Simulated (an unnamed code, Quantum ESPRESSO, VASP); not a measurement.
TeO3 (C2/m, 8 atoms in the cell) computed with different codes at matched settings

Self-consistent single point.

```yaml
crystal:
  lattice:
    - [2.58459, -4.47419, 0.00000]
    - [2.58459, 4.47419, 0.00000]
    - [-1.63800, 0.00000, 4.80206]
  atoms:
    - { symbol: Te, position: [0.16645, 0.83355, 0.00000] }
    - { symbol: Te, position: [0.83355, 0.16645, 0.00000] }
    - { symbol: O, position: [0.05031, 0.42909, 0.77584] }
    - { symbol: O, position: [0.94969, 0.57091, 0.22416] }
    - { symbol: O, position: [0.57091, 0.94969, 0.22416] }
    - { symbol: O, position: [0.42909, 0.05031, 0.77584] }
    - { symbol: O, position: [0.19126, 0.19126, 0.22564] }
    - { symbol: O, position: [0.80874, 0.80874, 0.77436] }
```

Shared settings, as the unnamed code writes them: kpoints.mp_grid.grid = 2 2 2; scf.occupations.method = fermi_dirac; scf.occupations.width = 0.05 eV. Potentials and cutoffs stand in the table.

```
code                                                             model  pressure (GPa)  largest force (eV/Å)  gap on the mesh (eV)   cutoff
----------------  ----------------------------------------------------  --------------  --------------------  --------------------  -------
VASP                        PBEsol, VASP's PBE PAW potentials (set 64)           -1.12                 0.458                     –   400 eV
unnamed                        PBEsol, default PAW files made with PBE            3.09                 0.424                 2.414  default
Quantum ESPRESSO  PBEsol, GBRV 1.5 ultrasoft (PBESOL) pseudopotentials           17.59                 1.934                 2.384    40 Ry
```

Size of the force on each atom (eV/Å): Sizes of forces hide their directions.

```
code                Te1    Te2     O3     O4     O5     O6     O7     O8
----------------  -----  -----  -----  -----  -----  -----  -----  -----
VASP              0.009  0.009  0.446  0.446  0.446  0.446  0.458  0.458
unnamed           0.009  0.009  0.410  0.410  0.410  0.410  0.424  0.424
Quantum ESPRESSO  0.017  0.017  1.905  1.905  1.905  1.905  1.934  1.934
```

A dash marks a value that a program does not give, or that is left out as unsure.

No gap is tabulated for VASP: it is not read from that output, or partly filled or unconverged empty levels leave it unsure.

Gaps are read on the mesh. Another mesh or the band path gives a smaller gap, so these values are not converged in the mesh.

On the unnamed code's run: spin-orbit coupling is off.

The spread over the programs that give each value: pressure within 18.71 GPa; largest force within 1.510 eV/Å; gap on the mesh within 0.030 eV.

The unnamed code's pressure is given at a fixed set of plane waves, as the other plane-wave codes print theirs; with its correction for the finite basis it is 3.81 GPa (the shift of 0.72 GPa shows how far the cutoff is from converged). In the force vectors, Quantum ESPRESSO (by 1.476) lies more than 0.08 eV/Å from the median of the plane-wave programs. Its pressure and forces are far from those of the other two at the same structure, functional and mesh. This points to its pseudopotentials or cutoff, which were not tested separately, and not to PBEsol or the code as such. Its pressure and forces should not be taken as PBEsol's values for this cell.

On the base mesh (4 4 4) the same programs gave: the unnamed code pressure 3.14 GPa, gap on the mesh 2.351 eV; Quantum ESPRESSO pressure 17.58 GPa, gap on the mesh 2.350 eV; VASP pressure -1.24 GPa.

The values differ from the base mesh's, so the mesh still matters here: the table compares the programs at equal mesh and smearing, but with different potentials and cutoffs.

VASP's run is marked for a possible Pulay error in its stress at this cutoff; no cutoff test was made.

The starting cell comes from a database of computed structures (which also holds hypothetical and non-ambient phases and stackings), without a prior relaxation at this level.

Left out of this page: GPAW, FLEUR and SIESTA (not drawn, or without a comparable value); CP2K (on another mesh).

Keys are those of the unnamed code.
